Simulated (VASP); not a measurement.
Set up this calculation in VASP 6.6.1, as the native input.

| Item | Value |
| --- | --- |
| Task | relaxation of the atoms |
| Functional | PBE |
| Potentials or basis | VASP PAW PBE potentials, release 64 (W_sv, C, Ag) |
| Cutoff | 520 eV |
| k mesh | 13 × 13 × 1 |
| Occupations | methfessel-paxton, width 0.1 eV |
| Spin | no spin polarisation |
| Dipole correction | yes |
| Atoms held fixed (from 0) | [0] |
| Further INCAR settings | ALGO = Normal; EDIFF = 1e-06; IBRION = 2; EDIFFG = -0.02; NSW = 90 |

The structure of Ag3W3C2 (an interface model) lies in POSCAR:

```
Ag3W3C2
1.0
    1.4613884900      2.5311991400      0.0000000000
   -2.9227769700      0.0000000000      0.0000000000
    0.0000000000      0.0000000000     25.4327247600
W C Ag
3 2 3
Selective dynamics
Direct
    0.0000000000      0.0000000000      0.2359165200  F F F
    0.0000000000      0.0000000000      0.3480644400  T T T
    0.0000000000      0.0000000000      0.4602123600  T T T
    0.6666670000      0.3333330000      0.2919904800  T T T
    0.6666670000      0.3333330000      0.4041384000  T T T
    0.0000000000      0.0000000000      0.5781706300  T T T
    0.6666670000      0.3333330000      0.6711270500  T T T
    0.3333330000      0.6666670000      0.7640834800  T T T
```

The cell was built by a generator and needn't be a form met in nature.

The input as run:

INCAR

```
ALGO = Normal
DIPOL = 0.5 0.5 0.469
EDIFF = 1E-6
EDIFFG = -0.02
ENCUT = 520
GGA = PE
IBRION = 2
IDIPOL = 3
ISIF = 2
ISMEAR = 1
KPAR = 2
LASPH = True
LCHARG = False
LDIPOL = True
LREAL = False
LWAVE = False
NELM = 120
NSW = 90
PREC = Accurate
SIGMA = 0.1
```

KPOINTS

```
k-points
0
Gamma
  13 13 1
```

Potentials or basis: VASP PAW PBE potentials, release 64 (W_sv, C, Ag).

Run with:

```bash
$ cat potpaw_PBE.64/W_sv/POTCAR potpaw_PBE.64/C/POTCAR potpaw_PBE.64/Ag/POTCAR > POTCAR
$ mpirun -np 2 vasp_std > vasp.out
```

Results of the run:

| Property | Result |
| --- | --- |
| Energy gained by relaxing | 14.2 meV/atom |
| Ionic steps | 26 |
| Band gap on the k mesh | none (metal or under the smearing width) |

Run time: 29 min on 2 MPI ranks on Intel(R) Xeon(R) 6975P-C (Granite Rapids), on a shared host, peak memory 0.45 GiB a rank.
